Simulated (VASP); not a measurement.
Given:

```xyz
4
Lattice="3.6395 0.0000 0.0000 0.0000 3.7138 0.0000 0.0000 0.0000 3.7138" Properties=species:S:1:pos:R:3 pbc="T T T"
Cu     0.0000     1.8569     1.8569
Cu     1.8198     0.0000     1.8569
Cu     1.8198     1.8569     0.0000
Au     0.0000     0.0000     0.0000
```

The numbers are results of PBEsol GGA, VASP's PBE PAW potentials (set 64) (plane waves; VASP 6.6.1), not measurements. Run with 480 eV cut-off, 8×8×8 Γ-centred mesh, first-order Methfessel-Paxton smearing of 0.10 eV, potentials Cu Au.

Unless said otherwise, spin-orbit coupling is left out, though it shifts the bands of the heavy elements here.

**Question.** Predict the energy per atom (σ→0), pressure, band gap (on the k-mesh) with the smallest direct gap where there is one.

**Answer.** 
The band gap (on the k-mesh) comes out as none (metal, semimetal or under 0.01 eV) and the energy per atom (σ→0) comes out as -4.253 eV/atom. The pressure is 3.86 GPa.

Total energies compare only between runs with the same potentials, cut-off and functional.

The compound is Cu3Au in the L1_2 structure. This cell was strained or had an atom moved on purpose.
